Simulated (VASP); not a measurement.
OSZICAR of a VASP run on CsBr (CsCl type):

File OSZICAR:
```
       N       E                     dE             d eps       ncg     rms          rms(c)
DAV:   1     0.982369952157E+02    0.98237E+02   -0.63465E+03   480   0.106E+03
DAV:   2     0.142910941985E+01   -0.96808E+02   -0.91070E+02   716   0.176E+02
DAV:   3    -0.622868881069E+01   -0.76578E+01   -0.76372E+01   608   0.581E+01
DAV:   4    -0.630707441175E+01   -0.78386E-01   -0.78368E-01   528   0.701E+00
DAV:   5    -0.630776196175E+01   -0.68755E-03   -0.68747E-03   608   0.635E-01    0.180E+00
DAV:   6    -0.606182783534E+01    0.24593E+00   -0.37437E-01   544   0.305E+00    0.110E+00
DAV:   7    -0.602084872775E+01    0.40979E-01   -0.18521E-01   584   0.219E+00    0.593E-01
DAV:   8    -0.602376706884E+01   -0.29183E-02   -0.13202E-02   548   0.808E-01    0.966E-02
DAV:   9    -0.602423556034E+01   -0.46849E-03   -0.23993E-03   572   0.299E-01    0.802E-02
DAV:  10    -0.602428671099E+01   -0.51151E-04   -0.16526E-04   536   0.104E-01    0.117E-02
DAV:  11    -0.602429270228E+01   -0.59913E-05   -0.34228E-05   588   0.364E-02    0.474E-03
DAV:  12    -0.602429266523E+01    0.37050E-07   -0.74606E-06   576   0.170E-02
   1 F= -.60242927E+01 E0= -.60242927E+01  d E =-.602429E+01
```

Problem. Which electronic solver shows in the log?

Solution. It is blocked Davidson (ALGO = Normal, or the opening steps of other solvers). The INCAR had ALGO = Normal.

Problem. Can the final energy be trusted as converged?

Solution. The run converged. It stopped with EDIFF = 1E-6, NELM = 100, NSW = 60 and EDIFFG = -0.01 after 1 ionic step (PBE GGA, plane waves, VASP's PBE PAW potentials (set 64)).

The compound is CsBr in the CsCl type structure. It was relaxed first, which changed the volume by +7 %. The start is the result of an earlier pass.
